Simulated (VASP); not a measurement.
# Na3SeBr (Pm-3m) in VASP: a series of runs

The runs below take Na3SeBr through single point, with PBEsol.

Program: VASP 6.6.1. These are calculated values, not measurements. Logs are shortened: lines on timing, memory, paths and dates and some standing lists are left out, and cuts for length are marked.

## Step 1: The cell of the first run

The structure is cubic, space group Pm-3m (No. 221). The conventional cell has a = 5.389 Å, b = 5.389 Å, c = 5.389 Å, α = 90.00°, β = 90.00°, γ = 90.00°. Br (site symmetry m-3m) has 12 Na at 3.81 Å and 8 Se at 4.67 Å within 5.0 Å. Se (site symmetry m-3m) has 6 Na at 2.69 Å within 3.6 Å. Na (site symmetry 4/mmm) has 2 Se at 2.69 Å within 3.6 Å.

## Step 2: Single point, PBEsol

Contents of INCAR:

```
PREC = Accurate
ENCUT = 500
EDIFF = 1E-6
ISMEAR = 0
SIGMA = 0.02
LREAL = F
LASPH = T
NELM = 120
ALGO = Normal
ISIF = 2
LWAVE = F
LCHARG = F
GGA = PS
NBANDS = 25
GGA_COMPAT = F
```

Contents of KPOINTS:

```
regular mesh
0
Gamma
  3 3 3
```

Contents of POSCAR:

```
Na3SeBr
1.0
    5.3888070342      0.0000000000      0.0000000000
    0.0000000000      5.3888070342      0.0000000000
    0.0000000000      0.0000000000      5.3888070342
Br Se Na
1 1 3
Direct
    0.0000000000      0.0000000000      0.0000000000
    0.5000000000      0.5000000000      0.5000000000
    0.5000000000      0.5000000000      0.0000000000
    0.0000000000      0.5000000000      0.5000000000
    0.5000000000      0.0000000000      0.5000000000
```

Potentials or basis: VASP PAW PBE potentials, release 64 (Br, Se, Na_pv).

Launch:

```bash
cat potpaw_PBE.64/Br/POTCAR potpaw_PBE.64/Se/POTCAR potpaw_PBE.64/Na_pv/POTCAR > POTCAR
mpirun -np 1 vasp_std > vasp.out
```

OUTCAR:

```text
PREC = Accurate
   ENCUT = 500
   EDIFF = 1E-6
   ISMEAR = 0
   LREAL = F
   LASPH = T
   NELM = 120
   ISIF = 2
   GGA = PS

 ion  position               nearest neighbor table
   1  0.000  0.000  0.000-
   2  0.500  0.500  0.500-   3 2.69   4 2.69   5 2.69   3 2.69   5 2.69   4 2.69
   3  0.500  0.500  0.000-   2 2.69   2 2.69
   4  0.000  0.500  0.500-   2 2.69   2 2.69
   5  0.500  0.000  0.500-   2 2.69   2 2.69

  LATTYP: Found a simple cubic cell.
 ALAT       =     5.3888070342

  Lattice vectors:

 A1 = (   5.3888070342,   0.0000000000,   0.0000000000)
 A2 = (   0.0000000000,   5.3888070342,   0.0000000000)
 A3 = (   0.0000000000,   0.0000000000,   5.3888070342)

Analysis of symmetry for initial positions (statically):
=====================================================================
 Subroutine PRICEL returns:
 Original cell was already a primitive cell.

 Routine SETGRP: Setting up the symmetry group for a
 simple cubic supercell.

 Subroutine GETGRP returns: Found 48 space group operations
 (whereof 48 operations were pure point group operations)
 out of a pool of 48 trial point group operations.

The static configuration has the point symmetry O_h .

Analysis of symmetry for dynamics (positions and initial velocities):
=====================================================================
 Subroutine PRICEL returns:
 Original cell was already a primitive cell.

 Routine SETGRP: Setting up the symmetry group for a
 simple cubic supercell.

 Subroutine GETGRP returns: Found 48 space group operations
 (whereof 48 operations were pure point group operations)
 out of a pool of 48 trial point group operations.

The dynamic configuration has the point symmetry O_h .

 Subroutine INISYM returns: Found 48 space group operations
 (whereof 48 operations are pure point group operations),
 and found     1 'primitive' translations

----------------------------------------------------------------------------------------

                                     Primitive cell

  volume of cell :     156.4869

  direct lattice vectors                    reciprocal lattice vectors
     5.388807034  0.000000000  0.000000000     0.185569829  0.000000000  0.000000000
     0.000000000  5.388807034  0.000000000     0.000000000  0.185569829  0.000000000
     0.000000000  0.000000000  5.388807034     0.000000000  0.000000000  0.185569829

  length of vectors
     5.388807034  5.388807034  5.388807034     0.185569829  0.185569829  0.185569829

  position of ions in fractional coordinates (direct lattice)
     0.000000000  0.000000000  0.000000000
     0.500000000  0.500000000  0.500000000
     0.500000000  0.500000000  0.000000000
     0.000000000  0.500000000  0.500000000
     0.500000000  0.000000000  0.500000000

  ion indices of the primitive-cell ions
   primitive index   ion index
                 1           1
                 2           2
                 3           3
                 4           4
                 5           5

----------------------------------------------------------------------------------------

 KPOINTS: regular mesh

Automatic generation of k-mesh.
 Grid dimensions read from file:
 generate k-points for:    3    3    3

 Generating k-lattice:

  Cartesian coordinates                     Fractional coordinates (reciprocal lattice)
     0.061856610  0.000000000  0.000000000     0.333333333  0.000000000  0.000000000
     0.000000000  0.061856610  0.000000000     0.000000000  0.333333333  0.000000000
     0.000000000  0.000000000  0.061856610     0.000000000  0.000000000  0.333333333

  Length of vectors
     0.061856610  0.061856610  0.061856610

  Shift w.r.t. Gamma in fractional coordinates (k-lattice)
     0.000000000  0.000000000  0.000000000

 Subroutine IBZKPT returns following result:
 ===========================================

 Found      4 irreducible k-points:

 Following reciprocal coordinates:
            Coordinates               Weight
  0.000000  0.000000  0.000000      1.000000
  0.333333  0.000000  0.000000      6.000000
  0.333333  0.333333  0.000000     12.000000
  0.333333  0.333333  0.333333      8.000000
   k-points           NKPTS =      4   k-points in BZ     NKDIM =      4   number of bands    NBANDS=     25
   number of dos      NEDOS =    301   number of ions     NIONS =      5
   total plane-waves  NPLWV =  64000
   dimension x,y,z NGX =    40 NGY =   40 NGZ =   40
   dimension x,y,z NGXF=    80 NGYF=   80 NGZF=   80
   ions per type =               1   1   3
   NGX,Y,Z   is equivalent  to a cutoff of  12.34, 12.34, 12.34 a.u.
   NGXF,Y,Z  is equivalent  to a cutoff of  24.68, 24.68, 24.68 a.u.
 SYSTEM =  unknown system
   PREC   = accura    normal or accurate (medium, high low for compatibility)
   ISTART =      0    job   : 0-new  1-cont  2-samecut
   ICHARG =      2    charge: 1-file 2-atom 10-const
   ISPIN  =      1    spin polarized calculation?
   LNONCOLLINEAR =      F non collinear calculations
   LSORBIT =      F    spin-orbit coupling
   LASPH  =      T    aspherical Exc in radial PAW
   ENCUT  =  500.0 eV  36.75 Ry    6.06 a.u.   9.83  9.83  9.83*2*pi/ulx,y,z
   NELM   =    120;   NELMIN=  2; NELMDL= -5     # of ELM steps
   EDIFF  = 0.1E-05   stopping-criterion for ELM
   LREAL  =      F    real-space projection
   EDIFFG = 0.1E-04   stopping-criterion for IOM
   NSW    =      0    number of steps for IOM
   IBRION =     -1    ionic relax: 0-MD 1-quasi-New 2-CG
   NFREE  =      0    steps in history (QN), initial steepest desc. (CG)
   ISIF   =      2    stress and relaxation
   ISYM   =      2    0-nonsym 1-usesym 2-fastsym
   POTIM  = 0.5000    time-step for ionic-motion
   TEBEG  =    0.0;   TEEND  =   0.0 temperature during run
   PSTRESS=    0.0 pullay stress
   NELECT =      34.0000    total number of electrons
   NUPDOWN=      -1.0000    fix difference up-down
   EMIN   =  10.00;   EMAX   =-10.00  energy-range for DOS
   EFERMI =   0.00;   METHOD = LEGACY
   ISMEAR =     0;   SIGMA  =   0.02  broadening in eV -4-tet -1-fermi 0-gaus
   EFERMI_NEDOS =   21; number of points for ismear=-14 and -15
   IALGO  =     38    algorithm
   IMIX   =      4    mixing-type and parameters
     AMIX     =   0.40;   BMIX     =  1.00
     AMIX_MAG =   1.60;   BMIX_MAG =  1.00
  volume/ion in A,a.u.               =      31.30       211.21
  Fermi-wavevector in a.u.,A,eV,Ry     =   0.984181  1.859833 13.178781  0.968613
  Thomas-Fermi vector in A             =   2.115395
   LORBIT       =      0    0 simple, 1 ext, 2 COOP (PROOUT), +10 PAW based schemes
   GGA     = PS    functional components
   LHFCALC =     F    Hartree Fock is set to
   AEXX    =    0.0000 exact exchange contribution
   IVDW    =     0    specifies the selected vdW correction
   LEPSILON=     F    determine dielectric tensor
   LRPA    =     F    only Hartree local field effects (RPA)
 non-spin polarized calculation
 Gauss-broadening in eV      SIGMA  =   0.02
  energy-cutoff  :      500.00
  volume of cell :      156.49
 maximum number of plane-waves:      3988
 NGX is ok and might be reduce to    40
   NGX = 19   NGY = 19   NGZ = 19

 number of electron      33.9999931 magnetization

 Free energy of the ion-electron system (eV)
  ---------------------------------------------------
  ext. energy  EPLUGINS =         0.00000000
  ---------------------------------------------------
  free energy    TOTEN  =       -15.30977472 eV

  energy without entropy =      -15.30977472  energy(sigma->0) =      -15.30977472

 E-fermi :  -0.9052     XC(G=0):  -7.1670

 val. band max:       -1.0460220958   @ k =   0.0000   0.0000   0.0000
 cond. band min:       1.2737585864   @ k =   0.0000   0.0000   0.0000
 fundamental gap:      2.3197806823
 Fermi energy:        -0.9052196334

 k-point     1 :       0.0000    0.0000    0.0000
  band No.  band energies     occupation
      1     -23.3468      2.00000
      2     -23.3468      2.00000
      3     -23.3468      2.00000
      4     -23.3417      2.00000
      5     -23.3417      2.00000
      6     -23.3417      2.00000
[... 17 lines left out ...]
     24       7.7864      0.00000
     25       7.7864      0.00000

 k-point     2 :       0.3333    0.0000    0.0000
  band No.  band energies     occupation
      1     -23.3457      2.00000
      2     -23.3453      2.00000
      3     -23.3453      2.00000
      4     -23.3426      2.00000
      5     -23.3426      2.00000
      6     -23.3419      2.00000
[... 17 lines left out ...]
     24       7.0126      0.00000
     25       7.0219      0.00000

 k-point     3 :       0.3333    0.3333    0.0000
  band No.  band energies     occupation
      1     -23.3500      2.00000
      2     -23.3442      2.00000
      3     -23.3439      2.00000
      4     -23.3437      2.00000
      5     -23.3429      2.00000
      6     -23.3371      2.00000
[... 17 lines left out ...]
     24       6.4832      0.00000
     25       8.1205      0.00000

 k-point     4 :       0.3333    0.3333    0.3333
  band No.  band energies     occupation
      1     -23.3503      2.00000
      2     -23.3496      2.00000
      3     -23.3496      2.00000
      4     -23.3374      2.00000
      5     -23.3374      2.00000
      6     -23.3368      2.00000
[... 17 lines left out ...]
     24       8.2988      0.00000
     25       8.5962      0.00000

------------------------ aborting loop because EDIFF is reached ----------------------------------------

  FORCE on cell =-STRESS in cart. coord.  units (eV):
  Direction    XX          YY          ZZ          XY          YZ          ZX
  --------------------------------------------------------------------------------------
  -------------------------------------------------------------------------------------
  Total        0.0776440      0.0776440      0.0776440      0.0000000     -0.0000000     -0.0000000
  in kB        0.7949516      0.7949516      0.7949516      0.0000000     -0.0000000     -0.0000000
  external PRESSURE =       0.7949516 kB  Pullay stress =       0.0000000 kB

 VOLUME and BASIS-vectors are now :
 -----------------------------------------------------------------------------
  energy-cutoff  :      500.00
  volume of cell :      156.49
      direct lattice vectors                 reciprocal lattice vectors
     5.388807034  0.000000000  0.000000000     0.185569829  0.000000000  0.000000000
     0.000000000  5.388807034  0.000000000     0.000000000  0.185569829  0.000000000
     0.000000000  0.000000000  5.388807034     0.000000000  0.000000000  0.185569829

 POSITION                                       TOTAL-FORCE (eV/Angst)
 -----------------------------------------------------------------------------------
      0.00000      0.00000      0.00000         0.000000      0.000000      0.000000
      2.69440      2.69440      2.69440         0.000000      0.000000      0.000000
      2.69440      2.69440      0.00000         0.000000      0.000000      0.000000
      0.00000      2.69440      2.69440         0.000000      0.000000      0.000000
      2.69440      0.00000      2.69440         0.000000      0.000000      0.000000
 -----------------------------------------------------------------------------------
    total drift:                               -0.000000      0.000000     -0.000000

  FREE ENERGIE OF THE ION-ELECTRON SYSTEM (eV)
  ---------------------------------------------------
  free  energy   TOTEN  =       -15.3097747192 eV

  energy  without entropy=      -15.3097747192  energy(sigma->0) =      -15.30977472
```

It took 16 s on 1 thread of AMD EPYC 9R45 (Zen 5), shared host; peak memory 0.2 GiB.

Results:

```
Free energy            : -15.3098 eV
Pressure               : 0.1 GPa
Band gap on the k mesh : 2.32 eV, direct
```

Caveat: the PAW data sets were made with another functional, which shifts forces and pressure a little. As with any semilocal functional, this PBEsol gap is likely too small.

## Step 3: Single point, PBEsol

This run uses another cell than the first one, of 30.83 Å³/atom, 0.985 times its volume.

Contents of INCAR:

```
PREC = Accurate
ENCUT = 500
EDIFF = 1E-6
ISMEAR = 0
SIGMA = 0.02
LREAL = False
LASPH = True
NELM = 120
ALGO = Normal
ISIF = 2
LWAVE = False
LCHARG = False
GGA = PS
NBANDS = 25
GGA_COMPAT = False
```

KPOINTS is that of step 2.

POSCAR: that of step 2 with these lines changed.

```diff
@@ -2,5 +2,5 @@
 1.0
-    5.3888070342      0.0000000000      0.0000000000
-    0.0000000000      5.3888070342      0.0000000000
-    0.0000000000      0.0000000000      5.3888070342
+    5.3617271449      0.0000000000      0.0000000000
+    0.0000000000      5.3617271449      0.0000000000
+    0.0000000000      0.0000000000      5.3617271449
 Br Se Na
```

Potentials or basis: VASP PAW PBE potentials, release 64 (Br, Se, Na_pv).

Launch:

```bash
cat potpaw_PBE.64/Br/POTCAR potpaw_PBE.64/Se/POTCAR potpaw_PBE.64/Na_pv/POTCAR > POTCAR
mpirun -np 1 vasp_std > vasp.out
```

It took 15 s on 1 thread of AMD EPYC 9R45 (Zen 5), shared host; peak memory 0.2 GiB.

It converged, with:

```yaml
Free_energy: -15.3063 eV
Pressure: 0.4 GPa
Band_gap_on_the_k_mesh: 2.34 eV, direct
```

Levels at points of the mesh, in eV from the valence-band top:
```tsv
k point	band 13	band 14	band 15	band 16	band 17	band 18	band 19	band 20	band 21	band 22
(0.00, 0.00, 0.00)	-1.14	-1.14	0.00	0.00	0.00	2.34	4.97	4.97	7.80	7.80
```

Caveat: the PAW data sets were made with another functional, which shifts forces and pressure a little.
